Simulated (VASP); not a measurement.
Computed with LDA (Ceperley-Alder, Perdew-Zunger), VASP's LDA PAW potentials (set 64) (plane waves; VASP).

VASP input:

### INCAR
```
SYSTEM = MoTe2
PREC = Accurate
ENCUT = 500
EDIFF = 1E-6
NELM = 100
ALGO = Normal
LREAL = .FALSE.
LASPH = .TRUE.
ISMEAR = 1
SIGMA = 0.1
LMAXMIX = 4
LWAVE = .FALSE.
LCHARG = .FALSE.
IBRION = 2
ISIF = 3
NSW = 40
EDIFFG = -0.02
PSTRESS = 300
```

### POSCAR
```
MoTe2
1.0
  1.6020623963  -2.7748473471   0.0000000000
  1.6020623963   2.7748473471   0.0000000000
  0.0000000000   0.0000000000  12.3726862291
Te Mo
4 2
Cartesian
  1.6020623963   0.9249509656  11.1059011997
  1.6020623963  -0.9249509656   4.9195580852
  1.6020623963  -0.9249509656   1.2667850294
  1.6020623963   0.9249509656   7.4531281439
  1.6020623963   0.9249509656   3.0931715573
  1.6020623963  -0.9249509656   9.2795146718
```

**KPOINTS**
```
Automatic mesh
0
G
 11 11 3
0 0 0
```

POTCAR, in this order: Te Mo_sv (LDA.64 set). Program: vasp_std.

Unless said otherwise, spin-orbit coupling is left out, though it shifts the bands of the heavy elements here.

**Question.** What does the run give for the energy per atom (σ→0), pressure, band gap (on the k-mesh)?

**Answer.** 
The energy per atom (σ→0) is -6.493 eV/atom and the band gap (on the k-mesh) is none (metal, semimetal or under 0.01 eV). The pressure comes out as 30.13 GPa.

### OSZICAR
```
...
DAV:   9    -0.389619000230E+02    0.85051E-02   -0.18175E-02  2449   0.750E-01    0.191E+00
DAV:  10    -0.389557929642E+02    0.61071E-02   -0.46930E-02  2469   0.120E+00    0.109E+00
DAV:  11    -0.389557735413E+02    0.19423E-04   -0.30644E-03  2450   0.357E-01    0.714E-01
DAV:  12    -0.389556456540E+02    0.12789E-03   -0.75662E-04  2506   0.160E-01    0.453E-01
DAV:  13    -0.389556397389E+02    0.59151E-05   -0.66332E-05  2779   0.414E-02    0.250E-01
DAV:  14    -0.389556180803E+02    0.21659E-04   -0.65770E-05  2544   0.462E-02    0.856E-02
DAV:  15    -0.389556183458E+02   -0.26552E-06   -0.14816E-06  1567   0.722E-03
   1 F= -.18357707E+02 E0= -.18357698E+02  d E =-.183577E+02
```

The compound is MoTe2 in the 2H layered structure. It was relaxed first under an external pressure of 30 GPa. With PSTRESS set, F and E0 in the last line of OSZICAR include the pressure-volume term, so they are enthalpies. The energy per atom leaves this term out.
